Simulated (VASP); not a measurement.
SnS2 (1T layered) is relaxed at rising pressure, each step from the one before. Symmetry mostly holds the structure type, and other phases were not tried. The mesh follows the cell, and a change of mesh leaves a small step in the series.

Input:

```
CELL_PARAMETERS angstrom
      1.81559    -3.14469     0.00000
      1.81559     3.14469     0.00000
      0.00000     0.00000     5.70998
ATOMIC_POSITIONS crystal
  Sn 0.00000 0.00000 0.00000
  S  0.33333 0.66667 0.25702
  S  0.66667 0.33333 0.74298
```

Level of theory: LDA (Ceperley-Alder, Perdew-Zunger), VASP's LDA PAW potentials (set 64) (plane waves; VASP). Run with 500 eV cut-off, 7×7×4 Γ-centred mesh, Gaussian smearing of 0.050 eV, potentials Sn_d S.

Energy and stress use the plane-wave basis of the starting cell.

| P (GPa) | V (Å³/atom) | H − H(0) (eV/atom) | space group | k-mesh |
|---|---|---|---|---|
| 0 | 21.73 | 0.000 | P-3m1 | 7×7×4 |
| 5 | ___ | ___ | P-3m1 | 7×7×4 |
| 10 | ___ | ___ | P-3m1 | 7×7×5 |
| 20 | 16.98 | 2.339 | P-3m1 | 7×7×5 |

Problem. Some entries are withheld; supply them.

Solution. 
- 10, V (Å³/atom): 18.49
- 10, H − H(0) (eV/atom): 1.234
- 5, V (Å³/atom): 19.58
- 5, H − H(0) (eV/atom): 0.639

Pressures at which the relaxation failed are left out.

The compound is SnS2 in the 1T layered structure.
